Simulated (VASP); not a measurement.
Method: r2SCAN meta-GGA with spin-orbit coupling, VASP's PBE PAW potentials (set 64) (plane waves; VASP).

Input for VASP

### POSCAR
```
TaS2
1.0
  3.3808243047   0.0000000000   0.0000000000
 -1.6904121523   2.9278800343   0.0000000000
  0.0000000000   0.0000000000   6.2008228313
Ta S
1 2
direct
  0.0000000000   0.0000000000   0.0000000000
  0.6666670000   0.3333330000   0.7554148124
  0.3333330000   0.6666670000   0.2445851876
```

File KPOINTS_OPT:
```
k-points along high-symmetry lines
5
Line-mode
Reciprocal
  0.000000   0.000000   0.000000 ! GAMMA
  0.500000   0.000000   0.000000 ! M

  0.500000   0.000000   0.000000 ! M
  0.333333   0.333333   0.000000 ! K

  0.333333   0.333333   0.000000 ! K
  0.000000   0.000000   0.000000 ! GAMMA

  0.000000   0.000000   0.000000 ! GAMMA
  0.000000   0.000000   0.500000 ! A

  0.000000   0.000000   0.500000 ! A
  0.500000   0.000000   0.500000 ! L

  0.500000   0.000000   0.500000 ! L
  0.333333   0.333333   0.500000 ! H

  0.333333   0.333333   0.500000 ! H
  0.000000   0.000000   0.500000 ! A

  0.500000   0.000000   0.500000 ! L
  0.500000   0.000000   0.000000 ! M

  0.333333   0.333333   0.500000 ! H
  0.333333   0.333333   0.000000 ! K
```

**INCAR**
```
SYSTEM = TaS2
PREC = Accurate
ENCUT = 400
EDIFF = 1E-6
NELM = 100
ALGO = Normal
LREAL = .FALSE.
LASPH = .TRUE.
ISMEAR = 0
SIGMA = 0.05
METAGGA = R2SCAN
LMIXTAU = .TRUE.
LMAXMIX = 6
LWAVE = .FALSE.
LCHARG = .FALSE.
LSORBIT = .TRUE.
MAGMOM = 0 0 0 0 0 0 0 0 0
GGA_COMPAT = .FALSE.
```

KPOINTS:
```
Automatic mesh
0
Gamma
9 9 5
0 0 0
```

POTCAR, in this order: Ta_pv S (PBE.64 set). Program: vasp_ncl.

Output

### OSZICAR
```
       N       E                     dE             d eps       ncg     rms          rms(c)
DAV:   1     0.105764624998E+03    0.10576E+03   -0.10337E+04  3160   0.119E+03
DAV:   2    -0.663454039139E+02   -0.17211E+03   -0.16654E+03  3690   0.318E+02
DAV:   3    -0.755360973543E+02   -0.91907E+01   -0.89832E+01  3790   0.701E+01
DAV:   4    -0.757451992930E+02   -0.20910E+00   -0.20806E+00  3860   0.109E+01
DAV:   5    -0.757495523044E+02   -0.43530E-02   -0.43504E-02  3764   0.153E+00    0.202E+01
DAV:   6    -0.694332227515E+02    0.63163E+01   -0.65569E+00  3340   0.236E+01    0.115E+01
DAV:   7    -0.682447550114E+02    0.11885E+01   -0.16867E+00  3554   0.919E+00    0.420E+00
DAV:   8    -0.687438056537E+02   -0.49905E+00   -0.75353E-01  3356   0.690E+00    0.217E+00
DAV:   9    -0.686911286367E+02    0.52677E-01   -0.97676E-02  3450   0.263E+00    0.373E-01
DAV:  10    -0.687503897359E+02   -0.59261E-01   -0.66549E-02  3390   0.194E+00    0.438E-01
DAV:  11    -0.687539755316E+02   -0.35858E-02   -0.34654E-03  3598   0.455E-01    0.175E-01
DAV:  12    -0.687559474620E+02   -0.19719E-02   -0.12814E-03  3484   0.290E-01    0.114E-01
DAV:  13    -0.687558646043E+02    0.82858E-04   -0.33120E-04  3480   0.193E-01    0.328E-02
DAV:  14    -0.687561241111E+02   -0.25951E-03   -0.23987E-04  3416   0.141E-01    0.157E-02
DAV:  15    -0.687561320767E+02   -0.79657E-05   -0.14494E-05  3624   0.320E-02    0.743E-03
DAV:  16    -0.687561309710E+02    0.11057E-05   -0.15469E-06  3100   0.116E-02    0.345E-03
DAV:  17    -0.687561311852E+02   -0.21422E-06   -0.14140E-06  2924   0.121E-02
   1 F= -.68756131E+02 E0= -.68754969E+02  d E =-.232441E-02  mag=    -0.0000    -0.0000     0.0000
       N       E                     dE             ncg
```

**OUTCAR**
```
------------------------ aborting loop because EDIFF is reached ----------------------------------------
  FORCE on cell =-STRESS in cart. coord.  units (eV):
  Direction    XX          YY          ZZ          XY          YZ          ZX
  --------------------------------------------------------------------------------------
  Total        0.0725663      0.0725663      0.0290620      0.0000000      0.0000000     -0.0000000
  in kB        1.8941770      1.8941774      0.7585963      0.0000000      0.0000000     -0.0000000
  external PRESSURE =       1.5156502 kB  Pullay stress =       0.0000000 kB
  volume of cell :       61.38
      direct lattice vectors                 reciprocal lattice vectors
     3.380824305  0.000000000  0.000000000     0.295785853  0.170772024  0.000000000
    -1.690412152  2.927880034  0.000000000     0.000000000  0.341544048  0.000000000
     0.000000000  0.000000000  6.200822831     0.000000000  0.000000000  0.161268920
 POSITION                                       TOTAL-FORCE (eV/Angst)
 -----------------------------------------------------------------------------------
      0.00000      0.00000      0.00000         0.000000      0.000000      0.000000
      1.69041      0.97596      4.68419        -0.000000      0.000000     -0.012144
     -0.00000      1.95192      1.51663         0.000000     -0.000000      0.012144
 -----------------------------------------------------------------------------------
    total drift:                                0.000000      0.000000      0.000000
  FREE ENERGIE OF THE ION-ELECTRON SYSTEM (eV)
  ---------------------------------------------------
  free  energy   TOTEN  =       -68.7561311852 eV

  energy  without entropy=      -68.7538067711  energy(sigma->0) =      -68.75496898

 Ion:    1  E_soc:     -1.2651808

 Ion:    2  E_soc:     -0.0030940

 Ion:    3  E_soc:     -0.0030940
```
(Selected blocks of OUTCAR.)

The structure comes from a computed database's TaS2 entry (P-3m1); how it stands against other phases isn't given here. It was relaxed first.
